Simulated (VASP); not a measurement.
A convergence study with VASP on PbF₂ (fluorite): one setting is varied, all else stays as given below, so the limit is that of these other settings. ε∞ is the independent-particle value.

```
PbF2
1.0
    0.00000     2.97000     2.97000
    2.97000     0.00000     2.97000
    2.97000     2.97000     0.00000
Pb F
1 2
Direct
  0.00000   0.00000   0.00000
  0.25000   0.25000   0.25000
  0.75000   0.75000   0.75000
```

These are PBE GGA, VASP's PBE PAW potentials (set 64) (plane waves; VASP) values and carry that method's errors. The tightest run used: 700 eV cut-off, 5×5×5 Γ-centred mesh, Gaussian smearing of 0.050 eV, potentials Pb_d F.

The settings run are NBANDS = 15; NBANDS = 16; NBANDS = 18; NBANDS = 22; NBANDS = 30; NBANDS = 46; NBANDS = 78; NBANDS = 142. From which on does the mean ε∞ stay within 0.3  of the tightest run?

From NBANDS = 22 on: it is off by 0.27 there and by no more than 0.3 in any finer run, while NBANDS = 18 is off by 0.44.
```tsv
setting	mean ε∞	bands	difference judged ()
NBANDS = 15	2.20	15	1.44
NBANDS = 16	2.70	16	0.95
NBANDS = 18	3.20	18	0.44
NBANDS = 22	3.38	22	0.27
NBANDS = 30	3.50	30	0.14
NBANDS = 46	3.59	46	0.05
NBANDS = 78	3.63	78	0.01
NBANDS = 142	3.64	142	0.00
```

The compound is PbF2 in the fluorite structure, the β form. The cell was not relaxed at this level.
